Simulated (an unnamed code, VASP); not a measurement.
## Te2Mo in two plane-wave programs

Aim: how closely do two programs agree when they are given the same cell, functional and k mesh? The cell is taken from a series of runs on this material, whose earlier steps may have relaxed, scaled, displaced or heated it; both programs get it as it stands.

Main program and level: unnamed code; plane waves, with VASP 6.6.1 beside it; PBEsol.

**1. The structure**

The cell holds 3 atoms: 1 Mo and 2 Te. Its edges and angles: a = 3.327 Å, b = 3.404 Å, c = 30.424 Å, α = 90.0°, β = 90.0°, γ = 119.3°. Vacuum lies along c.

**2. VASP: zone-centre phonons, PBEsol**

Second derivatives magnify differences that forces hide, and they need a tight electronic threshold.

Lines of VASP's logs that name or quote its potential files are left out.

File INCAR:

```
SYSTEM = Te2Mo
PREC = Accurate
ENCUT = 500
EDIFF = 1E-08
NELM = 120
ISMEAR = 1
SIGMA = 0.2
LREAL = .FALSE.
ALGO = Normal
GGA = PS
NBANDS = 19
LASPH = .TRUE.
LORBIT = 11
LWAVE = .FALSE.
LCHARG = .FALSE.
ISIF = 2
IBRION = 8
GGA_COMPAT = .FALSE.
NELMDL = -8
KPAR = 2
```

File POSCAR:

```
Te2Mo
1.0
    3.3267147422      0.0000000000      0.0000000000
   -1.6633573711      2.9701231731      0.0000000000
    0.0000000000      0.0000000000     30.4240000000
Mo Te
1 2
Direct
    0.0000000000      0.0000000000      0.3286878780
    0.3301315192      0.6602630384      0.3907427736
    0.6698684808      0.3397369616      0.2666329824
```

File KPOINTS:

```
Automatic mesh
0
Gamma
15 15 1
0 0 0
```

The projector-augmented-wave data sets are Mo_sv and Te (PBE family, release 64).

Launch:

```
mpirun -np 2 vasp_std
```

Numbers of over 12 decimals in the logs are rounded to 6 here.

Output:

```text
[banner, memory and clock lines left out]
running    2 mpi-ranks, on    1 nodes
 distrk:  each k-point on    1 cores,    2 groups
 distr:  one band on    1 cores,    1 groups

 POSCAR found type information on POSCAR MoTe
 POSCAR found :  2 types and       3 ions
|                                                                             |
|               ----> ADVICE to this user running VASP <----                  |
|                                                                             |
|     You enforced a specific xc type in the INCAR file but a different       |
|     [... a line on the potential file left out ...]
|     I HOPE YOU KNOW WHAT YOU ARE DOING!                                     |
|                                                                             |

 LDA part: xc-table for (Slater+PW92), standard interpolation
 POSCAR, INCAR and KPOINTS ok, starting setup
 FFT: planning ... GRIDC
 FFT: planning ... GRID_SOFT
 FFT: planning ... GRID
 WAVECAR not read
 entering main loop
       N       E                     dE             d eps       ncg     rms          rms(c)
DAV:   1     0.130905711867E+03    0.13091E+03   -0.12057E+04  3456   0.972E+02
DAV:   2    -0.965207219131E+01   -0.14056E+03   -0.13780E+03  3472   0.196E+02
DAV:   3    -0.196082822720E+02   -0.99562E+01   -0.98171E+01  3402   0.464E+01
DAV:   4    -0.198198385912E+02   -0.21156E+00   -0.21090E+00  3671   0.683E+00
DAV:   5    -0.198220555844E+02   -0.22170E-02   -0.22167E-02  3326   0.770E-01
DAV:   6    -0.198221180901E+02   -0.62506E-04   -0.62505E-04  3696   0.104E-01
DAV:   7    -0.198221190032E+02   -0.91307E-06   -0.91315E-06  3351   0.121E-02
DAV:   8    -0.198221190305E+02   -0.27321E-07   -0.27038E-07  3728   0.159E-03    0.170E+01
DAV:   9    -0.193170223850E+02    0.50510E+00   -0.33139E+00  2575   0.110E+01    0.629E+00
DAV:  10    -0.193690269828E+02   -0.52005E-01   -0.43953E+00  2612   0.914E+00    0.432E+00
DAV:  11    -0.190803207986E+02    0.28871E+00   -0.16668E+00  2562   0.619E+00    0.157E+00
DAV:  12    -0.190865211053E+02   -0.62003E-02   -0.95225E-02  2939   0.161E+00    0.102E+00
DAV:  13    -0.190778337356E+02    0.86874E-02   -0.61034E-02  2681   0.143E+00    0.212E-01
DAV:  14    -0.190776598548E+02    0.17388E-03   -0.24373E-03  2804   0.308E-01    0.120E-01
[...]
DAV:  25    -0.190783950963E+02   -0.31213E-05   -0.39490E-08  2626   0.590E-04    0.769E-04
DAV:  26    -0.190783964031E+02   -0.13068E-05   -0.15188E-08  2612   0.420E-04    0.691E-04
DAV:  27    -0.190783976791E+02   -0.12760E-05   -0.32373E-08  2320   0.892E-04    0.541E-04
DAV:  28    -0.190783979690E+02   -0.28987E-06   -0.17005E-09  2254   0.197E-04    0.267E-04
DAV:  29    -0.190783981235E+02   -0.15447E-06   -0.19508E-09  2140   0.242E-04    0.500E-05
DAV:  30    -0.190783981527E+02   -0.29286E-07    0.59686E-10  1941   0.826E-05    0.566E-05
DAV:  31    -0.190783981681E+02   -0.15332E-07    0.83679E-10  1769   0.337E-05    0.186E-05
DAV:  32    -0.190783981715E+02   -0.34415E-08    0.91155E-10  1653   0.173E-05
   1 F= -.19078398E+02 E0= -.19080687E+02  d E =0.686683E-02
 Linear response reoptimize wavefunctions to high precision
DAV:   1    -0.190783981730E+02   -0.15170E-08    0.92491E-10  1922   0.848E-06
DAV:   2    -0.190783981731E+02   -0.14552E-10    0.92562E-10  1577   0.306E-06
 Linear response DOF=           6
 Linear response progress:
  Degree of freedom:   1/  6
       N       E                     dE             d eps       ncg     rms          rms(c)
RMM:   1    -0.771020793965E+00   -0.77102E+00    0.42446E+00  2619   0.211E+01
RMM:   2    -0.570245126934E+00    0.20078E+00   -0.30867E-01  3696   0.380E+00    0.117E-01
RMM:   3    -0.570787363589E+00   -0.54224E-03   -0.58167E-03  4802   0.514E-01    0.587E-02
RMM:   4    -0.570136312507E+00    0.65105E-03   -0.47900E-04  5380   0.138E-01    0.247E-02
RMM:   5    -0.569935566433E+00    0.20075E-03   -0.73052E-05  5464   0.458E-02    0.461E-03
RMM:   6    -0.569981951491E+00   -0.46385E-04   -0.20297E-05  5178   0.160E-02    0.249E-03
RMM:   7    -0.569992328408E+00   -0.10377E-04    0.28580E-06  5291   0.692E-03    0.131E-03
RMM:   8    -0.570007914449E+00   -0.15586E-04   -0.13000E-06  5056   0.357E-03    0.780E-04
RMM:   9    -0.570014437508E+00   -0.65231E-05   -0.82665E-07  5140   0.175E-03    0.829E-05
RMM:  10    -0.570014259503E+00    0.17801E-06   -0.30881E-07  5728   0.879E-04    0.691E-05
RMM:  11    -0.570014779775E+00   -0.52027E-06   -0.24735E-07  5680   0.486E-04    0.343E-05
RMM:  12    -0.570015371494E+00   -0.59172E-06   -0.21863E-07  5459   0.291E-04    0.109E-05
RMM:  13    -0.570015616126E+00   -0.24463E-06   -0.60525E-08  5802   0.164E-04    0.521E-06
RMM:  14    -0.570015858070E+00   -0.24194E-06   -0.44729E-08  5424   0.103E-04    0.227E-06
RMM:  15    -0.570015801140E+00    0.56930E-07   -0.16131E-08  5168   0.588E-05    0.253E-06
RMM:  16    -0.570015831083E+00   -0.29942E-07   -0.12434E-08  5516   0.359E-05    0.257E-06
RMM:  17    -0.570015852717E+00   -0.21634E-07   -0.43308E-09  5285   0.229E-05    0.242E-06
 first order change of Fermi-energy   0.42022E-03
 force on displaced ion       1 direction 1 :  -8.872   0.000   0.000
 Linear response progress:
  Degree of freedom:   2/  6
       N       E                     dE             d eps       ncg     rms          rms(c)
[...]
Linear response progress:
  Degree of freedom:   3/  6
       N       E                     dE             d eps       ncg     rms          rms(c)
RMM:   1    -0.930502691820E+00   -0.93050E+00    0.47186E+00  2495   0.218E+01
RMM:   2    -0.733339746357E+00    0.19716E+00   -0.32297E-01  3720   0.378E+00    0.141E-01
RMM:   3    -0.733620702188E+00   -0.28096E-03   -0.51688E-03  4662   0.516E-01    0.817E-02
RMM:   4    -0.732992706454E+00    0.62800E-03   -0.46778E-04  5331   0.139E-01    0.465E-02
RMM:   5    -0.732675879354E+00    0.31683E-03   -0.76808E-05  4799   0.498E-02    0.173E-02
RMM:   6    -0.732652960900E+00    0.22918E-04   -0.24156E-05  5535   0.190E-02    0.513E-03
RMM:   7    -0.732676597144E+00   -0.23636E-04   -0.79560E-06  4797   0.819E-03    0.384E-03
RMM:   8    -0.732680073544E+00   -0.34764E-05   -0.20826E-06  5466   0.301E-03    0.326E-03
RMM:   9    -0.732678887677E+00    0.11859E-05    0.13495E-06  5590   0.120E-03    0.387E-03
RMM:  10    -0.732682893590E+00   -0.40059E-05    0.73327E-07  4706   0.968E-04    0.151E-03
RMM:  11    -0.732684450196E+00   -0.15566E-05    0.59443E-07  5155   0.604E-04    0.476E-04
RMM:  12    -0.732685125764E+00   -0.67557E-06   -0.47592E-07  5559   0.288E-04    0.291E-04
RMM:  13    -0.732686377914E+00   -0.12521E-05    0.25217E-07  5245   0.288E-04    0.316E-05
RMM:  14    -0.732686521923E+00   -0.14401E-06    0.49142E-09  5503   0.157E-04    0.849E-05
RMM:  15    -0.732686286980E+00    0.23494E-06    0.45189E-08  4685   0.106E-04    0.530E-05
RMM:  16    -0.732686266154E+00    0.20826E-07   -0.22483E-08  4918   0.903E-05    0.407E-05
RMM:  17    -0.732686128767E+00    0.13739E-06    0.31750E-09  4819   0.490E-05    0.458E-06
RMM:  18    -0.732686167171E+00   -0.38404E-07   -0.26578E-09  5036   0.184E-05    0.263E-06
RMM:  19    -0.732686162669E+00    0.45016E-08    0.21893E-09  4875   0.101E-05    0.347E-06
 first order change of Fermi-energy   0.52094E-03
 force on displaced ion       1 direction 3 :  -0.000   0.280 -15.940
 Linear response progress:
  Degree of freedom:   4/  6
       N       E                     dE             d eps       ncg     rms          rms(c)
RMM:   1    -0.376646617213E-01   -0.37665E-01   -0.17509E-02 10562   0.900E-01
RMM:   2    -0.343121838731E-01    0.33525E-02   -0.37768E-03  7290   0.290E-01    0.670E-02
RMM:   3    -0.343654302075E-01   -0.53246E-04   -0.25923E-04  7314   0.695E-02    0.375E-02
RMM:   4    -0.343691010932E-01   -0.36709E-05   -0.21246E-05  7613   0.219E-02    0.229E-02
RMM:   5    -0.343759108019E-01   -0.68097E-05   -0.54566E-06  7219   0.146E-02    0.248E-03
RMM:   6    -0.343703599007E-01    0.55509E-05   -0.41769E-07  7811   0.370E-03    0.796E-04
RMM:   7    -0.343679598460E-01    0.24001E-05   -0.94187E-08  7746   0.990E-04    0.555E-04
RMM:   8    -0.343676114317E-01    0.34841E-06    0.36830E-09  7330   0.393E-04    0.422E-04
RMM:   9    -0.343673825882E-01    0.22884E-06   -0.13566E-08  7441   0.198E-04    0.643E-05
RMM:  10    -0.343673771796E-01    0.54086E-08   -0.36167E-09  8299   0.613E-05    0.313E-05
 first order change of Fermi-energy  -0.18438E-03
 force on displaced ion       2 direction 1 :  -5.224   0.001  -0.002
 Linear response progress:
  Degree of freedom:   5/  6
       N       E                     dE             d eps       ncg     rms          rms(c)
RMM:   1    -0.387830892749E-01   -0.38783E-01   -0.15728E-02  6010   0.915E-01
RMM:   2    -0.353297828437E-01    0.34533E-02   -0.39171E-03  4126   0.294E-01    0.685E-02
RMM:   3    -0.353853169761E-01   -0.55534E-04   -0.27631E-04  4121   0.719E-02    0.389E-02
RMM:   4    -0.353906750747E-01   -0.53581E-05   -0.19551E-05  4258   0.235E-02    0.239E-02
RMM:   5    -0.354013728804E-01   -0.10698E-04   -0.12688E-05  3873   0.191E-02    0.108E-02
RMM:   6    -0.353988225324E-01    0.25503E-05   -0.95343E-07  3863   0.112E-02    0.190E-03
RMM:   7    -0.353938996585E-01    0.49229E-05   -0.17457E-08  4435   0.325E-03    0.682E-04
RMM:   8    -0.353923819555E-01    0.15177E-05   -0.28579E-08  4471   0.665E-04    0.490E-04
RMM:   9    -0.353922665075E-01    0.11545E-06   -0.18334E-08  4297   0.230E-04    0.201E-04
RMM:  10    -0.353921157196E-01    0.15079E-06   -0.19285E-08  4517   0.107E-04    0.330E-05
RMM:  11    -0.353920678695E-01    0.47850E-07    0.57084E-10  4587   0.264E-05    0.104E-05
RMM:  12    -0.353920709477E-01   -0.30781E-08   -0.20525E-09  4303   0.131E-05    0.422E-06
 first order change of Fermi-energy   0.27189E-01
 force on displaced ion       2 direction 2 :   0.000  -5.043   0.153
 Linear response progress:
  Degree of freedom:   6/  6
       N       E                     dE             d eps       ncg     rms          rms(c)
RMM:   1    -0.956975426194E-01   -0.95698E-01    0.20759E-02  6027   0.114E+00
RMM:   2    -0.907296512876E-01    0.49679E-02   -0.64737E-03  4202   0.370E-01    0.200E-01
RMM:   3    -0.906650908635E-01    0.64560E-04   -0.94544E-04  3820   0.169E-01    0.181E-01
RMM:   4    -0.906333723279E-01    0.31719E-04   -0.22914E-04  3815   0.855E-02    0.109E-01
RMM:   5    -0.906718130279E-01   -0.38441E-04   -0.14544E-04  3828   0.681E-02    0.927E-02
RMM:   6    -0.906576306588E-01    0.14182E-04   -0.91992E-05  3784   0.574E-02    0.866E-03
RMM:   7    -0.906591213036E-01   -0.14906E-05   -0.87945E-06  4374   0.152E-02    0.818E-03
RMM:   8    -0.906557932032E-01    0.33281E-05   -0.95469E-07  4097   0.470E-03    0.305E-03
RMM:   9    -0.906571666103E-01   -0.13734E-05   -0.16848E-07  4153   0.151E-03    0.276E-03
RMM:  10    -0.906587015553E-01   -0.15349E-05   -0.46845E-08  4100   0.704E-04    0.130E-03
RMM:  11    -0.906603496154E-01   -0.16481E-05   -0.33079E-08  4242   0.337E-04    0.292E-04
RMM:  12    -0.906622756087E-01   -0.19260E-05   -0.47837E-08  4244   0.493E-04    0.488E-04
RMM:  13    -0.906630503873E-01   -0.77478E-06   -0.90140E-08  4555   0.218E-04    0.400E-04
RMM:  14    -0.906635563139E-01   -0.50593E-06   -0.68303E-08  4473   0.240E-04    0.124E-04
RMM:  15    -0.906635871333E-01   -0.30819E-07   -0.58342E-08  4506   0.591E-05    0.487E-05
RMM:  16    -0.906636459909E-01   -0.58858E-07   -0.85716E-08  4567   0.820E-05    0.582E-05
RMM:  17    -0.906636352774E-01    0.10714E-07   -0.47007E-08  4435   0.384E-05    0.386E-05
RMM:  18    -0.906636265095E-01    0.87679E-08   -0.41611E-08  4564   0.372E-05    0.112E-05
 first order change of Fermi-energy  -0.80852E-01
 force on displaced ion       2 direction 3 :   0.000   0.152 -10.278
 Linear response finished
```

OUTCAR, selected parts (step 2):

```text
ion  position               nearest neighbor table
   1  0.000  0.000  0.329-   3 2.71   3 2.71   2 2.71   2 2.71   3 2.72   2 2.72
   2  0.330  0.660  0.391-   1 2.71   1 2.71   1 2.72
   3  0.670  0.340  0.267-   1 2.71   1 2.71   1 2.72

  LATTYP: Found a base centered orthorhombic cell.
 ALAT       =     3.3267147422
 B/A-ratio  =     1.7856193893
 C/A-ratio  =     9.1453588172

 Subroutine GETGRP returns: Found  4 space group operations
 (whereof  2 operations were pure point group operations)

The static configuration has the point symmetry C_1h.
 The point group associated with its full space group is C_2h.

 Found     64 irreducible k-points:

   k-points           NKPTS =     64   k-points in BZ     NKDIM =     64   number of bands    NBANDS=     19

   dimension x,y,z NGX =    24 NGY =   28 NGZ =  224
   dimension x,y,z NGXF=    48 NGYF=   56 NGZF=  448

   ENCUT  =  500.0 eV  36.75 Ry    6.06 a.u.   6.07  6.21 55.47*2*pi/ulx,y,z

   NELECT =      26.0000    total number of electrons

 k-points in reciprocal lattice and weights: Automatic mesh
   0.00000000  0.00000000  0.00000000       0.004
   0.06666667  0.00000000  0.00000000       0.018
   0.13333333  0.00000000  0.00000000       0.018
   0.20000000  0.00000000  0.00000000       0.018
   0.26666667  0.00000000  0.00000000       0.018
   0.33333333  0.00000000  0.00000000       0.018
   0.40000000  0.00000000  0.00000000       0.018
   0.46666667  0.00000000  0.00000000       0.018
   0.00000000  0.06666667  0.00000000       0.009
[...]
0.00000000  0.46666667  0.00000000       0.009
   0.06666667  0.46666667  0.00000000       0.009

 average (electrostatic) potential at core
       1 -82.7517       2 -95.6458       3 -95.6458

  Total        2.1286361      0.0572787      0.0949531      0.0000000     -0.0008347      0.0000000
  in kB       11.3450304      0.3052795      0.5060732      0.0000000     -0.0044486      0.0000000
  external PRESSURE =       4.0521277 kB  Pullay stress =       0.0000000 kB

  energy-cutoff  :      500.00
  volume of cell :      300.61
      direct lattice vectors                 reciprocal lattice vectors
     3.326714742  0.000000000  0.000000000     0.300596858  0.168343187  0.000000000
    -1.663357371  2.970123173  0.000000000     0.000000000  0.336686374  0.000000000
     0.000000000  0.000000000 30.424000000     0.000000000  0.000000000  0.032868788

 POSITION                                       TOTAL-FORCE (eV/Angst)
 -----------------------------------------------------------------------------------
      0.00000      0.00000     10.00000         0.000000      0.000000      0.000000
      0.00000      1.96106     11.88796         0.000000     -0.000156      0.027474
      1.66336      1.00906      8.11204        -0.000000      0.000156     -0.027474
 -----------------------------------------------------------------------------------
    total drift:                                0.000001      0.000000      0.000061

 Eigenvectors and eigenvalues of the dynamical matrix
 ----------------------------------------------------

   1 f  =    7.477335 THz    46.981483 2PiTHz  249.417056 cm-1    30.923760 meV
             X         Y         Z           dx          dy          dz
      0.000000  0.000000 10.000000     0.000000    0.031803   -0.851894
      0.000000  1.961063 11.887958    -0.000000   -0.013968    0.369375
      1.663357  1.009061  8.112042    -0.000000   -0.013968    0.369375

   2 f  =    5.576883 THz    35.040587 2PiTHz  186.024780 cm-1    23.064123 meV
             X         Y         Z           dx          dy          dz
      0.000000  0.000000 10.000000     0.852432   -0.000000   -0.000000
      0.000000  1.961063 11.887958    -0.369703    0.000000    0.000000
      1.663357  1.009061  8.112042    -0.369703    0.000000   -0.000000

   3 f  =    5.428464 THz    34.108046 2PiTHz  181.074075 cm-1    22.450314 meV
             X         Y         Z           dx          dy          dz
      0.000000  0.000000 10.000000     0.000000    0.852021    0.031961
      0.000000  1.961063 11.887958    -0.000000   -0.369228   -0.013785
      1.663357  1.009061  8.112042    -0.000000   -0.369228   -0.013785

   4 f  =    4.910383 THz    30.852847 2PiTHz  163.792751 cm-1    20.307704 meV
             X         Y         Z           dx          dy          dz
      0.000000  0.000000 10.000000    -0.000000   -0.000000   -0.000000
      0.000000  1.961063 11.887958     0.000000   -0.016910    0.706905
      1.663357  1.009061  8.112042    -0.000000    0.016910   -0.706905

   5 f  =    3.392334 THz    21.314664 2PiTHz  113.156087 cm-1    14.029560 meV
             X         Y         Z           dx          dy          dz
      0.000000  0.000000 10.000000     0.000000   -0.000000   -0.000000
      0.000000  1.961063 11.887958    -0.707107    0.000000    0.000000
      1.663357  1.009061  8.112042     0.707107   -0.000000   -0.000000

   6 f  =    3.354592 THz    21.077524 2PiTHz  111.897151 cm-1    13.873472 meV
             X         Y         Z           dx          dy          dz
      0.000000  0.000000 10.000000    -0.000000    0.000000   -0.000000
      0.000000  1.961063 11.887958    -0.000000   -0.706905   -0.016910
      1.663357  1.009061  8.112042     0.000000    0.706905    0.016910

   7 f/i=    0.000551 THz     0.003463 2PiTHz    0.018382 cm-1     0.002279 meV
             X         Y         Z           dx          dy          dz
      0.000000  0.000000 10.000000    -0.000000   -0.009633    0.522655
      0.000000  1.961063 11.887958    -0.000000   -0.010995    0.602701
      1.663357  1.009061  8.112042    -0.000000   -0.010995    0.602701

   8 f/i=    0.000850 THz     0.005342 2PiTHz    0.028360 cm-1     0.003516 meV
             X         Y         Z           dx          dy          dz
      0.000000  0.000000 10.000000     0.522839    0.000000    0.000000
      0.000000  1.961063 11.887958     0.602760    0.000000    0.000000
      1.663357  1.009061  8.112042     0.602760    0.000000    0.000000

   9 f/i=    0.001966 THz     0.012353 2PiTHz    0.065578 cm-1     0.008131 meV
             X         Y         Z           dx          dy          dz
      0.000000  0.000000 10.000000     0.000000   -0.522451   -0.009371
      0.000000  1.961063 11.887958     0.000000   -0.602789   -0.011109
      1.663357  1.009061  8.112042     0.000000   -0.602789   -0.011109

 ELASTIC MODULI CONTR FROM IONIC RELAXATION (kBar)
 Direction    XX          YY          ZZ          XY          YZ          ZX
 --------------------------------------------------------------------------------
 XX        -121.1555    -61.0878   -216.5510     -0.0000     72.9920      0.0000
 YY         -61.0878    -91.3032   -182.9746      0.0000    -65.2310     -0.0000
 ZZ        -216.5510   -182.9746   -477.0491     -0.0000      6.0248      0.0000
 XY          -0.0000      0.0000     -0.0000    -23.2581      0.0000     65.8934
 YZ          72.9920    -65.2310      6.0248      0.0000   -216.0514     -0.0000
 ZX           0.0000     -0.0000      0.0000     65.8934     -0.0000   -186.6848
 --------------------------------------------------------------------------------
```

[end of part 1 of 2]

[Lines on the potential files, build, host, timing and source positions are cut from VASP's logs without a mark.]

[Logs are printed without paths, hosts, clocks, repeated set-up lines and the standing remarks that a program may print on its own settings, such as how far it seeks lower states.]

[Hosts, paths, dates, database ids (printed as entryN), source tags and the programs' standing remarks are cut or masked in the printed files.]

[VASP runs that did not converge can be left out without a line of their own.]
